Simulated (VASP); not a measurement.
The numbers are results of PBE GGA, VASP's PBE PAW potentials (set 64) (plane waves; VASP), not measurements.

The input files of a VASP run:

**KPOINTS**
```
Regular mesh
0
gamma
  8 8 10
0 0 0
```

INCAR:
```
SYSTEM = MoSi2
PREC = Accurate
ENCUT = 300
EDIFF = 1E-6
NELM = 100
ALGO = Normal
LREAL = .FALSE.
LASPH = .TRUE.
ISMEAR = 0
SIGMA = 0.272
GGA = PE
LMAXMIX = 4
LWAVE = .FALSE.
LCHARG = .FALSE.
ISIF = 2
```

**POSCAR**
```
MoSi2
1
   -1.6050000000     1.6050000000     3.9250000000
    1.6050000000    -1.6050000000     3.9250000000
    1.6050000000     1.6050000000    -3.9250000000
Si Mo
2 1
Direct
  0.6712960000   0.6678040000   0.0122360000
  0.3291020000   0.3313760000  -0.0046010000
 -0.0003980000   0.0008210000  -0.0076360000
```

POTCAR, in this order: Si Mo_sv (PBE.64 set). Program: vasp_std.

The resulting files:

### OSZICAR
```
       N       E                     dE             d eps       ncg     rms          rms(c)
DAV:   1     0.651884852246E+02    0.65188E+02   -0.86450E+03 10846   0.914E+02
DAV:   2    -0.227853739727E+02   -0.87974E+02   -0.86708E+02 12429   0.248E+02
DAV:   3    -0.241294282521E+02   -0.13441E+01   -0.13320E+01 12429   0.283E+01
DAV:   4    -0.241355657007E+02   -0.61374E-02   -0.61287E-02 11813   0.209E+00
DAV:   5    -0.241356145085E+02   -0.48808E-04   -0.48802E-04 12450   0.159E-01    0.208E+01
DAV:   6    -0.233915855293E+02    0.74403E+00   -0.75669E+00 11379   0.186E+01    0.472E+00
DAV:   7    -0.232585506967E+02    0.13303E+00   -0.11492E+00 10969   0.681E+00    0.440E+00
DAV:   8    -0.232236579168E+02    0.34893E-01   -0.11406E-01 11715   0.274E+00    0.459E-01
DAV:   9    -0.232229437255E+02    0.71419E-03   -0.21661E-03 11988   0.386E-01    0.249E-01
DAV:  10    -0.232228886240E+02    0.55102E-04   -0.65304E-04 11785   0.236E-01    0.532E-02
DAV:  11    -0.232228756346E+02    0.12989E-04   -0.19019E-04 11526   0.109E-01    0.331E-02
DAV:  12    -0.232228730495E+02    0.25852E-05   -0.21125E-05 11141   0.327E-02    0.577E-03
DAV:  13    -0.232228725612E+02    0.48828E-06   -0.60681E-07  5735   0.767E-03
   1 F= -.23222873E+02 E0= -.23217382E+02  d E =-.109821E-01
```

**OUTCAR**
```
------------------------ aborting loop because EDIFF is reached ----------------------------------------
  FORCE on cell =-STRESS in cart. coord.  units (eV):
  Direction    XX          YY          ZZ          XY          YZ          ZX
  --------------------------------------------------------------------------------------
  Total        0.3653242      0.3536465      0.5473517      0.0313943     -0.0945395     -0.0562140
  in kB       14.4723586     14.0097432     21.6833968      1.2436868     -3.7451928     -2.2269237
  external PRESSURE =      16.7218328 kB  Pullay stress =       0.0000000 kB
  volume of cell :       40.44
      direct lattice vectors                 reciprocal lattice vectors
    -1.605000000  1.605000000  3.925000000     0.000000000  0.311526480  0.127388535
     1.605000000 -1.605000000  3.925000000     0.311526480  0.000000000  0.127388535
     1.605000000  1.605000000 -3.925000000     0.311526480  0.311526480  0.000000000
 POSITION                                       TOTAL-FORCE (eV/Angst)
 -----------------------------------------------------------------------------------
      0.01403      0.02524      5.20794        -0.190967     -0.330560      0.257675
      1.60127      1.59397     -1.31456         0.028602      0.098597      0.379435
     -0.01030      3.19579      0.03163         0.162364      0.231963     -0.637110
 -----------------------------------------------------------------------------------
    total drift:                                0.000019      0.000027     -0.000077
  FREE ENERGIE OF THE ION-ELECTRON SYSTEM (eV)
  ---------------------------------------------------
  free  energy   TOTEN  =       -23.2228725612 eV

  energy  without entropy=      -23.2118904992  energy(sigma->0) =      -23.21738153
```
(Selected blocks of OUTCAR.)

### OUTCAR
```
 val. band max:       12.1743772435   @ k =   0.5000   0.3750   0.5000

 cond. band min:      12.1869070109   @ k =   0.3750   0.5000   0.5000


 Fermi energy:        12.1795984906

 k-point     1 :       0.0000    0.0000    0.0000
  band No.  band energies     occupation
      1     -48.5095      2.00000
      2     -22.6838      2.00000
      3     -22.6051      2.00000
      4     -22.6034      2.00000
      5      -1.2030      2.00000
      6       5.8420      2.00000
      7       8.7802      2.00000
      8       9.1658      2.00000
      9       9.5599      2.00000
     10       9.5661      2.00000
     11      12.5511      0.05339
     12      15.2412      0.00000
     13      15.3780      0.00000
     14      15.7167      0.00000
     15      15.7385      0.00000

 k-point     2 :       0.1250    0.0000    0.0000
  band No.  band energies     occupation
      1     -48.5077      2.00000
      2     -22.6820      2.00000
      3     -22.6397      2.00000
      4     -22.6016      2.00000
      5      -0.9228      2.00000
      6       5.8291      2.00000
      7       8.0048      2.00000
      8       9.1701      2.00000
      9       9.7365      2.00000
     10       9.9317      2.00000
     11      11.8448      1.91829
     12      14.4549      0.00000
     13      14.7259      0.00000
     14      15.9504      0.00000
     15      16.3487      0.00000

 k-point     3 :       0.2500    0.0000    0.0000
  band No.  band energies     occupation
      1     -48.5016      2.00000
      2     -22.7314      2.00000
      3     -22.6719      2.00000
      4     -22.5931      2.00000
      5      -0.1144      2.00000
      6       5.4282      2.00000
      7       7.2196      2.00000
      8       8.8519      2.00000
      9      10.0512      2.00000
     10      10.1181      2.00000
     11      10.9602      2.00000
     12      13.6934      0.00000
     13      14.3715      0.00000
     14      16.3539      0.00000
     15      16.5282      0.00000
...
```

At this cut-off the stress carries a Pulay error, which pulls relaxed volumes low.

The structure is a typed MoSi2 crystal. The cell was not relaxed at this level, atoms are displaced from their ideal sites.
